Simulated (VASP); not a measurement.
# Zr2CO2 in VASP: single point with PBE

Aim: the single point of Zr2CO2 with PBE.

All numbers are computed with VASP 6.6.1; they aren't measurements. Logs are shortened: lines on timing, memory, paths and dates and some standing lists are left out, and cuts for length are marked.

**1. The cell of the first run**

The cell holds a sheet with vacuum, 5 atoms: a = 3.291 Å, b = 3.291 Å, c = 20.638 Å, α = 90.00°, β = 90.00°, γ = 120.00°.

**2. Single point, PBE**

INCAR reads:

```
SYSTEM = Zr2CO2
PREC = Accurate
ENCUT = 520
EDIFF = 1E-6
ISMEAR = 0
SIGMA = 0.03
LREAL = .FALSE.
LASPH = .TRUE.
NELM = 120
ALGO = Normal
ISIF = 2
LWAVE = .FALSE.
LCHARG = .FALSE.
LDIPOL = .TRUE.
IDIPOL = 3
DIPOL = 0.5 0.5 0.500
GGA = PE
NBANDS = 28
GGA_COMPAT = .FALSE.
NELMDL = -8
```

KPOINTS reads:

```
Automatic mesh
0
G
  12 12 1
  0 0 0
```

POSCAR reads:

```
Zr2CO2
1.0
    3.2912912494      0.0000000000      0.0000000000
   -1.6456456247      2.8503418332      0.0000000000
    0.0000000000      0.0000000000     20.6379596965
O Zr C
2 2 1
Direct
    0.6666666667      0.3333333333      0.3876352177
    0.3333333333      0.6666666667      0.6123647823
    0.3333333333      0.6666666667      0.4324161767
    0.6666666667      0.3333333333      0.5675838233
    0.0000000000      0.0000000000      0.5000000000
```

Potentials or basis: VASP PAW PBE potentials, release 64 (O, Zr_sv, C).

On the command line:

```bash
$ cat potpaw_PBE.64/O/POTCAR potpaw_PBE.64/Zr_sv/POTCAR potpaw_PBE.64/C/POTCAR > POTCAR
$ mpirun -np 1 vasp_std > vasp.out
```

OUTCAR:

```text
SYSTEM = Zr2CO2
   PREC = Accurate
   ENCUT = 520
   EDIFF = 1E-6
   ISMEAR = 0
   LREAL = .FALSE.
   LASPH = .TRUE.
   NELM = 120
   ISIF = 2
   GGA = PE
   NELMDL = -8

 ion  position               nearest neighbor table
   1  0.667  0.333  0.388-   3 2.11   3 2.11   3 2.11
   2  0.333  0.667  0.612-   4 2.11   4 2.11   4 2.11
   3  0.333  0.667  0.432-   1 2.11   1 2.11   1 2.11   5 2.36   5 2.36   5 2.36   4 3.38   4 3.38
                             4 3.38
   4  0.667  0.333  0.568-   2 2.11   2 2.11   2 2.11   5 2.36   5 2.36   5 2.36   3 3.38   3 3.38
                             3 3.38
   5  0.000  0.000  0.500-   3 2.36   4 2.36   3 2.36   4 2.36   4 2.36   3 2.36

  LATTYP: Found a hexagonal cell.
 ALAT       =     3.2912912494
 C/A-ratio  =     6.2704750606

  Lattice vectors:

 A1 = (   3.2912912494,   0.0000000000,   0.0000000000)
 A2 = (  -1.6456456247,   2.8503418332,   0.0000000000)
 A3 = (   0.0000000000,   0.0000000000,  20.6379596965)

Analysis of symmetry for initial positions (statically):
=====================================================================
 Subroutine PRICEL returns:
 Original cell was already a primitive cell.

 Routine SETGRP: Setting up the symmetry group for a
 hexagonal supercell.

 Subroutine GETGRP returns: Found 12 space group operations
 (whereof 12 operations were pure point group operations)
 out of a pool of 24 trial point group operations.

The static configuration has the point symmetry D_3d.

Analysis of symmetry for dynamics (positions and initial velocities):
=====================================================================
 Subroutine PRICEL returns:
 Original cell was already a primitive cell.

 Routine SETGRP: Setting up the symmetry group for a
 hexagonal supercell.

 Subroutine GETGRP returns: Found 12 space group operations
 (whereof 12 operations were pure point group operations)
 out of a pool of 24 trial point group operations.

The dynamic configuration has the point symmetry D_3d.

 Subroutine INISYM returns: Found 12 space group operations
 (whereof 12 operations are pure point group operations),
 and found     1 'primitive' translations

----------------------------------------------------------------------------------------

                                     Primitive cell

  volume of cell :     193.6110

  direct lattice vectors                    reciprocal lattice vectors
     3.291291249  0.000000000  0.000000000     0.303832121  0.175417557  0.000000000
    -1.645645625  2.850341833  0.000000000     0.000000000  0.350835113  0.000000000
     0.000000000  0.000000000 20.637959697     0.000000000  0.000000000  0.048454402

  length of vectors
     3.291291249  3.291291249 20.637959697     0.350835113  0.350835113  0.048454402

  position of ions in fractional coordinates (direct lattice)
     0.666666667  0.333333333  0.387635218
     0.333333333  0.666666667  0.612364782
     0.333333333  0.666666667  0.432416177
     0.666666667  0.333333333  0.567583823
     0.000000000  0.000000000  0.500000000

  ion indices of the primitive-cell ions
   primitive index   ion index
                 1           1
                 2           2
                 3           3
                 4           4
                 5           5

----------------------------------------------------------------------------------------

 KPOINTS: Automatic mesh

Automatic generation of k-mesh.
 Grid dimensions read from file:
 generate k-points for:   12   12    1

 Generating k-lattice:

  Cartesian coordinates                     Fractional coordinates (reciprocal lattice)
     0.025319343  0.014618130  0.000000000     0.083333333  0.000000000  0.000000000
     0.000000000  0.029236259  0.000000000     0.000000000  0.083333333  0.000000000
     0.000000000  0.000000000  0.048454402     0.000000000  0.000000000  1.000000000

  Length of vectors
     0.029236259  0.029236259  0.048454402

  Shift w.r.t. Gamma in fractional coordinates (k-lattice)
     0.000000000  0.000000000  0.000000000

 Subroutine IBZKPT returns following result:
 ===========================================

 Found     19 irreducible k-points:

 Following reciprocal coordinates:
            Coordinates               Weight
  0.000000  0.000000  0.000000      1.000000
  0.083333 -0.000000  0.000000      6.000000
  0.166667 -0.000000  0.000000      6.000000
  0.250000 -0.000000  0.000000      6.000000
  0.333333  0.000000  0.000000      6.000000
  0.416667 -0.000000  0.000000      6.000000
[... 11 lines left out ...]
  0.333333  0.250000  0.000000     12.000000
  0.333333  0.333333  0.000000      2.000000
   k-points           NKPTS =     19   k-points in BZ     NKDIM =     19   number of bands    NBANDS=     28
   number of dos      NEDOS =    301   number of ions     NIONS =      5
   total plane-waves  NPLWV =  92160
   dimension x,y,z NGX =    24 NGY =   24 NGZ =  160
   dimension x,y,z NGXF=    48 NGYF=   48 NGZF=  320
   ions per type =               2   2   1
   NGX,Y,Z   is equivalent  to a cutoff of  12.12, 12.12, 12.89 a.u.
   NGXF,Y,Z  is equivalent  to a cutoff of  24.25, 24.25, 25.78 a.u.
 SYSTEM =  Zr2CO2
   PREC   = accura    normal or accurate (medium, high low for compatibility)
   ISTART =      0    job   : 0-new  1-cont  2-samecut
   ICHARG =      2    charge: 1-file 2-atom 10-const
   ISPIN  =      1    spin polarized calculation?
   LNONCOLLINEAR =      F non collinear calculations
   LSORBIT =      F    spin-orbit coupling
   LASPH  =      T    aspherical Exc in radial PAW
   ENCUT  =  520.0 eV  38.22 Ry    6.18 a.u.   6.12  6.12 38.37*2*pi/ulx,y,z
   NELM   =    120;   NELMIN=  2; NELMDL= -8     # of ELM steps
   EDIFF  = 0.1E-05   stopping-criterion for ELM
   LREAL  =      F    real-space projection
   EDIFFG = 0.1E-04   stopping-criterion for IOM
   NSW    =      0    number of steps for IOM
   IBRION =     -1    ionic relax: 0-MD 1-quasi-New 2-CG
   NFREE  =      0    steps in history (QN), initial steepest desc. (CG)
   ISIF   =      2    stress and relaxation
   ISYM   =      2    0-nonsym 1-usesym 2-fastsym
   POTIM  = 0.5000    time-step for ionic-motion
   TEBEG  =    0.0;   TEEND  =   0.0 temperature during run
   PSTRESS=    0.0 pullay stress
   NELECT =      40.0000    total number of electrons
   NUPDOWN=      -1.0000    fix difference up-down
   EMIN   =  10.00;   EMAX   =-10.00  energy-range for DOS
   EFERMI =   0.00;   METHOD = LEGACY
   ISMEAR =     0;   SIGMA  =   0.03  broadening in eV -4-tet -1-fermi 0-gaus
   EFERMI_NEDOS =   21; number of points for ismear=-14 and -15
   IALGO  =     38    algorithm
   IMIX   =      4    mixing-type and parameters
     AMIX     =   0.40;   BMIX     =  1.00
     AMIX_MAG =   1.60;   BMIX_MAG =  1.00
  volume/ion in A,a.u.               =      38.72       261.31
  Fermi-wavevector in a.u.,A,eV,Ry     =   0.967798  1.828873 12.743671  0.936633
  Thomas-Fermi vector in A             =   2.097714
   LORBIT       =      0    0 simple, 1 ext, 2 COOP (PROOUT), +10 PAW based schemes
   GGA     = PE    functional components
   LHFCALC =     F    Hartree Fock is set to
   AEXX    =    0.0000 exact exchange contribution
   IVDW    =     0    specifies the selected vdW correction
   LEPSILON=     F    determine dielectric tensor
   LRPA    =     F    only Hartree local field effects (RPA)
 non-spin polarized calculation
 Gauss-broadening in eV      SIGMA  =   0.03
  energy-cutoff  :      520.00
  volume of cell :      193.61
 maximum number of plane-waves:      5256
   NGX = 13   NGY = 13   NGZ = 77

 dipolmoment           0.000000      0.000000      0.000000 electrons x Angstroem

 number of electron      40.0000012 magnetization

 dipolmoment           0.000000      0.000000     -0.000000 electrons x Angstroem

 Free energy of the ion-electron system (eV)
  ---------------------------------------------------
  ext. energy  EPLUGINS =         0.00000000
  ---------------------------------------------------
  free energy    TOTEN  =       -47.35078160 eV

  energy without entropy =      -47.35078160  energy(sigma->0) =      -47.35078160

 E-fermi :  -0.7370     XC(G=0):  -4.2608

 val. band max:       -0.9991057033   @ k =   0.0000   0.0000   0.0000
 cond. band min:      -0.0511689613   @ k =   0.5000  -0.0000   0.0000
 fundamental gap:      0.9479367420
 Fermi energy:        -0.7369550020

 k-point     1 :       0.0000    0.0000    0.0000
  band No.  band energies     occupation
      1     -49.7582      2.00000
      2     -49.7178      2.00000
      3     -28.1434      2.00000
      4     -27.7932      2.00000
      5     -27.5058      2.00000
      6     -27.5058      2.00000
[... 20 lines left out ...]
     27       3.3642      0.00000
     28       4.0567      0.00000

 k-point     2 :       0.0833   -0.0000    0.0000
  band No.  band energies     occupation
      1     -49.7521      2.00000
      2     -49.7128      2.00000
      3     -28.1247      2.00000
      4     -27.8052      2.00000
      5     -27.5549      2.00000
      6     -27.5407      2.00000
[... 20 lines left out ...]
     27       3.5416      0.00000
     28       3.9830      0.00000

 k-point     3 :       0.1667   -0.0000    0.0000
  band No.  band energies     occupation
      1     -49.7351      2.00000
      2     -49.6994      2.00000
      3     -28.0723      2.00000
      4     -27.8818      2.00000
      5     -27.7269      2.00000
      6     -27.6272      2.00000
[... 461 lines left out ...]
      3     -28.3175      2.00000
      4     -28.2823      2.00000
      5     -27.9609      2.00000
      6     -27.8599      2.00000
[... 20 lines left out ...]
     27       5.0833      0.00000
     28       5.9957      0.00000

 k-point    19 :       0.3333    0.3333    0.0000
  band No.  band energies     occupation
      1     -49.6437      2.00000
      2     -49.6437      2.00000
      3     -28.2684      2.00000
      4     -28.2684      2.00000
      5     -28.0401      2.00000
      6     -27.9186      2.00000
[... 20 lines left out ...]
     27       5.5465      0.00000
     28       5.5465      0.00000

------------------------ aborting loop because EDIFF is reached ----------------------------------------

 vacuum level on the upper side and lower side of the slab       (xc-potential included)        -0.114        -0.114

  FORCE on cell =-STRESS in cart. coord.  units (eV):
  Direction    XX          YY          ZZ          XY          YZ          ZX
  --------------------------------------------------------------------------------------
  -------------------------------------------------------------------------------------
  Total        1.2644108      1.2644108      0.4524150     -0.0000000     -0.0000000      0.0000000
  in kB       10.4633017     10.4633017      3.7438425     -0.0000000     -0.0000000      0.0000000
  external PRESSURE =       8.2234820 kB  Pullay stress =       0.0000000 kB

 VOLUME and BASIS-vectors are now :
 -----------------------------------------------------------------------------
  energy-cutoff  :      520.00
  volume of cell :      193.61
      direct lattice vectors                 reciprocal lattice vectors
     3.291291249  0.000000000  0.000000000     0.303832121  0.175417557  0.000000000
    -1.645645625  2.850341833  0.000000000     0.000000000  0.350835113  0.000000000
     0.000000000  0.000000000 20.637959697     0.000000000  0.000000000  0.048454402

 POSITION                                       TOTAL-FORCE (eV/Angst)
 -----------------------------------------------------------------------------------
      1.64565      0.95011      8.00000         0.000000     -0.000000     -0.070519
     -0.00000      1.90023     12.63796        -0.000000      0.000000      0.070519
     -0.00000      1.90023      8.92419        -0.000000      0.000000     -0.069039
      1.64565      0.95011     11.71377         0.000000     -0.000000      0.069039
      0.00000      0.00000     10.31898         0.000000      0.000000      0.000000
 -----------------------------------------------------------------------------------
    total drift:                                0.000000      0.000000     -0.000000

  FREE ENERGIE OF THE ION-ELECTRON SYSTEM (eV)
  ---------------------------------------------------
  free  energy   TOTEN  =       -47.3507815991 eV

  energy  without entropy=      -47.3507815991  energy(sigma->0) =      -47.35078160

 vacuum level on the upper side and lower side of the slab         4.300         4.300
```

Wall time 2.7 min (1 thread of Intel Xeon 8481C, shared host); peak memory 0.33 GiB.

What came out:

* Free energy: -47.3508 eV
* Largest force: 0.071 eV/Å
* Band gap on the k mesh: 0.95 eV (least direct gap 1.86 eV)

Forces on the atoms (eV/Å):
```
O    0.000  0.000 -0.071
O    0.000  0.000  0.071
Zr   0.000  0.000 -0.069
Zr   0.000  0.000  0.069
C    0.000  0.000  0.000
```

Levels at points of the mesh, in eV from the valence-band top:
```
           k point  band 17  band 18  band 19  band 20  band 21  band 22  band 23  band 24
(0.00, 0.00, 0.00)    -4.16    -1.20     0.00     0.00     1.86     1.86     2.28     3.28
(0.50, 0.00, 0.00)    -3.44    -2.83    -1.34    -1.01     0.95     3.18     4.01     4.35
```
